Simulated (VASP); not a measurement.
All values below come from LDA (Ceperley-Alder, Perdew-Zunger), VASP's LDA PAW potentials (set 64) (plane waves; VASP 6.6.1).

A VASP calculation is set up with these files.

KPOINTS:
```
K-points
0
gamma
 8 8 4
0 0 0
```

INCAR:
```
ALGO = Normal
EDIFF = 1E-6
EDIFFG = -0.01
ENCUT = 520
IBRION = 2
ISIF = 3
ISMEAR = 0
LASPH = .True.
LCHARG = .False.
LMAXMIX = 4
LREAL = .False.
LWAVE = .False.
NELM = 100
NSW = 60
PREC = Accurate
SIGMA = 0.05
SYSTEM = SnS2
```

**POSCAR**
```
SnS2
1.0
  1.8250000000  -3.1609930000   0.0000000000
  1.8250000000   3.1609930000   0.0000000000
  0.0000000000   0.0000000000   5.9000000000
Sn S
1 2
Cartesian
  0.0000000000   0.0000000000   0.0000000000
  1.8250000000   1.0536664407   1.4750000000
  1.8250000000  -1.0536664407   4.4250000000
```

POTCAR, in this order: Sn_d S (LDA.64 set). Program: vasp_std.

What VASP printed:

**OSZICAR**
```
...
DAV:   5    -0.150676832131E+02    0.12914E-03   -0.10870E-04  1903   0.124E-01    0.232E-02
DAV:   6    -0.150676742632E+02    0.89499E-05   -0.10910E-05  1376   0.396E-02    0.481E-03
DAV:   7    -0.150676741259E+02    0.13736E-06   -0.52343E-07   949   0.883E-03
   3 F= -.15067674E+02 E0= -.15067674E+02  d E =-.660960E-02
       N       E                     dE             d eps       ncg     rms          rms(c)
DAV:   1    -0.150690609182E+02   -0.13867E-02   -0.51589E-02  1470   0.260E+00    0.169E-01
DAV:   2    -0.150684851395E+02    0.57578E-03   -0.25230E-03  1512   0.701E-01    0.830E-02
DAV:   3    -0.150683058659E+02    0.17927E-03   -0.43266E-04  1580   0.327E-01    0.296E-02
DAV:   4    -0.150682936921E+02    0.12174E-04   -0.49334E-05  1871   0.781E-02    0.149E-02
DAV:   5    -0.150682914124E+02    0.22797E-05   -0.14246E-06   991   0.181E-02    0.424E-03
DAV:   6    -0.150682912206E+02    0.19182E-06   -0.84226E-07   758   0.943E-03
   4 F= -.15068291E+02 E0= -.15068291E+02  d E =-.617095E-03
       N       E                     dE             d eps       ncg     rms          rms(c)
DAV:   1    -0.150765805478E+02   -0.82891E-02   -0.46393E-01  1470   0.775E+00    0.507E-01
DAV:   2    -0.150713514741E+02    0.52291E-02   -0.22713E-02  1501   0.211E+00    0.247E-01
DAV:   3    -0.150697348430E+02    0.16166E-02   -0.40029E-03  1578   0.998E-01    0.865E-02
DAV:   4    -0.150696367231E+02    0.98120E-04   -0.42684E-04  1813   0.222E-01    0.466E-02
DAV:   5    -0.150696171956E+02    0.19528E-04   -0.16781E-05  1791   0.527E-02    0.142E-02
DAV:   6    -0.150696147147E+02    0.24809E-05   -0.30900E-06  1281   0.188E-02    0.324E-03
DAV:   7    -0.150696146844E+02    0.30288E-07   -0.38949E-07   759   0.722E-03
   5 F= -.15069615E+02 E0= -.15069615E+02  d E =-.194056E-02
       N       E                     dE             d eps       ncg     rms          rms(c)
DAV:   1    -0.150979887284E+02   -0.28374E-01   -0.18572E+00  1471   0.154E+01    0.102E+00
DAV:   2    -0.150767498817E+02    0.21239E-01   -0.91541E-02  1511   0.425E+00    0.493E-01
DAV:   3    -0.150702534370E+02    0.64964E-02   -0.16517E-02  1563   0.204E+00    0.169E-01
DAV:   4    -0.150699070993E+02    0.34634E-03   -0.16487E-03  1801   0.421E-01    0.979E-02
DAV:   5    -0.150698329732E+02    0.74126E-04   -0.61807E-05  1781   0.988E-02    0.341E-02
DAV:   6    -0.150698198676E+02    0.13106E-04   -0.14118E-05  1765   0.421E-02    0.687E-03
DAV:   7    -0.150698197116E+02    0.15605E-06   -0.11640E-06   872   0.115E-02
   6 F= -.15069820E+02 E0= -.15069820E+02  d E =-.214559E-02
       N       E                     dE             d eps       ncg     rms          rms(c)
DAV:   1    -0.150749935594E+02   -0.51737E-02   -0.32696E-01  1471   0.663E+00    0.430E-01
DAV:   2    -0.150713856040E+02    0.36080E-02   -0.15957E-02  1510   0.176E+00    0.214E-01
DAV:   3    -0.150702488403E+02    0.11368E-02   -0.26098E-03  1573   0.801E-01    0.785E-02
DAV:   4    -0.150701565822E+02    0.92258E-04   -0.33274E-04  1903   0.214E-01    0.347E-02
DAV:   5    -0.150701421540E+02    0.14428E-04   -0.14489E-05  1802   0.481E-02    0.854E-03
DAV:   6    -0.150701410760E+02    0.10780E-05   -0.17221E-06   939   0.139E-02    0.240E-03
DAV:   7    -0.150701410503E+02    0.25703E-07   -0.29865E-07   749   0.647E-03
   7 F= -.15070141E+02 E0= -.15070141E+02  d E =-.246692E-02
       N       E                     dE             d eps       ncg     rms          rms(c)
DAV:   1    -0.150711347688E+02   -0.99369E-03   -0.38803E-02  1274   0.173E+00    0.151E-01
DAV:   2    -0.150707664813E+02    0.36829E-03   -0.25615E-03  1372   0.592E-01    0.809E-02
DAV:   3    -0.150706030241E+02    0.16346E-03   -0.31406E-04  1551   0.251E-01    0.393E-02
DAV:   4    -0.150705763724E+02    0.26652E-04   -0.64908E-05  1780   0.997E-02    0.142E-02
DAV:   5    -0.150705748393E+02    0.15331E-05   -0.82361E-06  1678   0.275E-02    0.683E-03
DAV:   6    -0.150705746260E+02    0.21335E-06   -0.71382E-07   703   0.922E-03
   8 F= -.15070575E+02 E0= -.15070575E+02  d E =-.433576E-03
       N       E                     dE             d eps       ncg     rms          rms(c)
DAV:   1    -0.150767152361E+02   -0.61404E-02   -0.34992E-01  1275   0.518E+00    0.453E-01
DAV:   2    -0.150733727319E+02    0.33425E-02   -0.23144E-02  1364   0.172E+00    0.242E-01
DAV:   3    -0.150718918402E+02    0.14809E-02   -0.28076E-03  1585   0.750E-01    0.117E-01
DAV:   4    -0.150716587966E+02    0.23304E-03   -0.57369E-04  1780   0.296E-01    0.438E-02
DAV:   5    -0.150716456024E+02    0.13194E-04   -0.67906E-05  1845   0.790E-02    0.219E-02
DAV:   6    -0.150716433623E+02    0.22401E-05   -0.74297E-06  1537   0.289E-02    0.295E-03
DAV:   7    -0.150716433680E+02   -0.56366E-08   -0.11021E-06   760   0.121E-02
   9 F= -.15071643E+02 E0= -.15071643E+02  d E =-.150232E-02
       N       E                     dE             d eps       ncg     rms          rms(c)
DAV:   1    -0.150931916975E+02   -0.21548E-01   -0.14074E+00  1267   0.104E+01    0.916E-01
DAV:   2    -0.150796453714E+02    0.13546E-01   -0.93551E-02  1372   0.329E+00    0.486E-01
DAV:   3    -0.150736228315E+02    0.60225E-02   -0.11328E-02  1595   0.145E+00    0.234E-01
DAV:   4    -0.150727198140E+02    0.90302E-03   -0.21944E-03  1749   0.590E-01    0.929E-02
DAV:   5    -0.150726702971E+02    0.49517E-04   -0.24966E-04  1782   0.151E-01    0.521E-02
DAV:   6    -0.150726574057E+02    0.12891E-04   -0.32493E-05  1805   0.648E-02    0.626E-03
DAV:   7    -0.150726574587E+02   -0.53069E-07   -0.50813E-06  1323   0.216E-02
  10 F= -.15072657E+02 E0= -.15072657E+02  d E =-.251641E-02
       N       E                     dE             d eps       ncg     rms          rms(c)
DAV:   1    -0.150731279406E+02   -0.47053E-03   -0.30662E-02  1274   0.156E+00    0.134E-01
DAV:   2    -0.150728334097E+02    0.29453E-03   -0.20200E-03  1378   0.530E-01    0.733E-02
DAV:   3    -0.150727026820E+02    0.13073E-03   -0.25062E-04  1561   0.226E-01    0.353E-02
DAV:   4    -0.150726819967E+02    0.20685E-04   -0.50618E-05  1761   0.885E-02    0.126E-02
DAV:   5    -0.150726807595E+02    0.12372E-05   -0.64312E-06  1524   0.247E-02    0.603E-03
DAV:   6    -0.150726805955E+02    0.16397E-06   -0.62720E-07   740   0.877E-03
  11 F= -.15072681E+02 E0= -.15072681E+02  d E =-.253955E-02
       N       E                     dE             d eps       ncg     rms          rms(c)
DAV:   1    -0.150728220239E+02   -0.14126E-03   -0.74513E-03  1502   0.100E+00    0.692E-02
DAV:   2    -0.150727632134E+02    0.58811E-04   -0.43108E-04  1616   0.272E-01    0.364E-02
DAV:   3    -0.150727388978E+02    0.24316E-04   -0.48256E-05  1516   0.105E-01    0.113E-02
DAV:   4    -0.150727358107E+02    0.30871E-05   -0.58216E-06  1424   0.323E-02    0.317E-03
DAV:   5    -0.150727353460E+02    0.46464E-06   -0.48253E-07   809   0.884E-03
  12 F= -.15072735E+02 E0= -.15072735E+02  d E =-.547505E-04
       N       E                     dE             d eps       ncg     rms          rms(c)
DAV:   1    -0.150727372172E+02   -0.14065E-05   -0.10885E-04  1496   0.120E-01    0.852E-03
DAV:   2    -0.150727363123E+02    0.90486E-06   -0.66606E-06  1529   0.338E-02
  13 F= -.15072736E+02 E0= -.15072736E+02  d E =-.557168E-04
       N       E                     dE             d eps       ncg     rms          rms(c)
DAV:   1    -0.150729127589E+02   -0.17554E-03   -0.53252E-03  1512   0.101E+00    0.744E-02
DAV:   2    -0.150727904852E+02    0.12227E-03   -0.35389E-04  1547   0.273E-01    0.347E-02
DAV:   3    -0.150727568583E+02    0.33627E-04   -0.10300E-04  1574   0.164E-01    0.106E-02
DAV:   4    -0.150727558843E+02    0.97393E-06   -0.68518E-06  1280   0.241E-02
  14 F= -.15072756E+02 E0= -.15072756E+02  d E =-.195720E-04
```

File OUTCAR:
```
------------------------ aborting loop because EDIFF is reached ----------------------------------------
  FORCE on cell =-STRESS in cart. coord.  units (eV):
  Direction    XX          YY          ZZ          XY          YZ          ZX
  --------------------------------------------------------------------------------------
  Total        0.0007505      0.0007505     -0.0067236      0.0000000      0.0000000      0.0000000
  in kB        0.0184906      0.0184906     -0.1656471      0.0000000      0.0000000      0.0000000
  external PRESSURE =      -0.0428886 kB  Pullay stress =       0.0000000 kB
  volume of cell :       65.03
      direct lattice vectors                 reciprocal lattice vectors
     1.815735282 -3.144946034  0.000000000     0.275370537 -0.158985240 -0.000000000
     1.815735282  3.144946034 -0.000000000     0.275370537  0.158985240 -0.000000000
     0.000000000 -0.000000000  5.694226593    -0.000000000  0.000000000  0.175616475
  FREE ENERGIE OF THE ION-ELECTRON SYSTEM (eV)
  ---------------------------------------------------
  free  energy   TOTEN  =       -15.0727558843 eV

  energy  without entropy=      -15.0727558843  energy(sigma->0) =      -15.07275588

 reached required accuracy - stopping structural energy minimisation
```
(Selected blocks of OUTCAR.)

CONTCAR:
```
SnS2
   1.00000000000000
     1.8157352824697475   -3.1449460342400961    0.0000000000000000
     1.8157352824697475    3.1449460342400961   -0.0000000000000000
     0.0000000000000001   -0.0000000000000000    5.6942265931756211
  Sn              S
     1     2
Direct
     0.0000000000000000    0.0000000000000000    1.0000000000000000
     0.3333330000000032    0.6666669999999968    0.2576182237330268
     0.6666669999999968    0.3333330000000032    0.7423817762669730
```

File OUTCAR:
```
 val. band max:        5.2305589940   @ k =   0.0000   0.0000   0.0000

 cond. band min:       6.3960882658   @ k =   0.5000   0.0000   0.2500


 Fermi energy:         5.4780723230

 k-point     1 :       0.0000    0.0000    0.0000
  band No.  band energies     occupation
      1     -15.8438      2.00000
      2     -15.8438      2.00000
      3     -15.7938      2.00000
      4     -15.7644      2.00000
      5     -15.7644      2.00000
      6      -8.9116      2.00000
      7      -6.6501      2.00000
      8      -0.8681      2.00000
      9       4.3935      2.00000
     10       4.3935      2.00000
     11       4.6452      2.00000
     12       4.6452      2.00000
     13       5.2306      2.00000
     14       6.8517      0.00000
     15       8.5057      0.00000
     16      10.4022      0.00000
     17      10.4022      0.00000

 k-point     2 :       0.1250    0.0000    0.0000
  band No.  band energies     occupation
      1     -15.8545      2.00000
      2     -15.8342      2.00000
      3     -15.7862      2.00000
      4     -15.7707      2.00000
      5     -15.7633      2.00000
      6      -8.7306      2.00000
      7      -6.5257      2.00000
      8      -0.7999      2.00000
      9       3.0000      2.00000
     10       3.8164      2.00000
     11       3.9951      2.00000
     12       4.9068      2.00000
     13       5.2121      2.00000
     14       7.7204      0.00000
     15       9.2316      0.00000
     16      10.1229      0.00000
     17      10.6946      0.00000

 k-point     3 :       0.2500    0.0000    0.0000
  band No.  band energies     occupation
      1     -15.8842      2.00000
      2     -15.8166      2.00000
      3     -15.7887      2.00000
      4     -15.7614      2.00000
      5     -15.7550      2.00000
      6      -8.2075      2.00000
      7      -6.2332      2.00000
      8      -0.8355      2.00000
      9       1.4095      2.00000
     10       2.7546      2.00000
     11       3.0929      2.00000
...
```

Energy and stress use the plane-wave basis of the starting cell. Unless said otherwise, spin-orbit coupling is left out, though it shifts the bands of the heavy elements here.

The compound is SnS2 in the 1T layered structure. This run relaxes it. Symmetry was kept, so distortions that lower it aren't found.
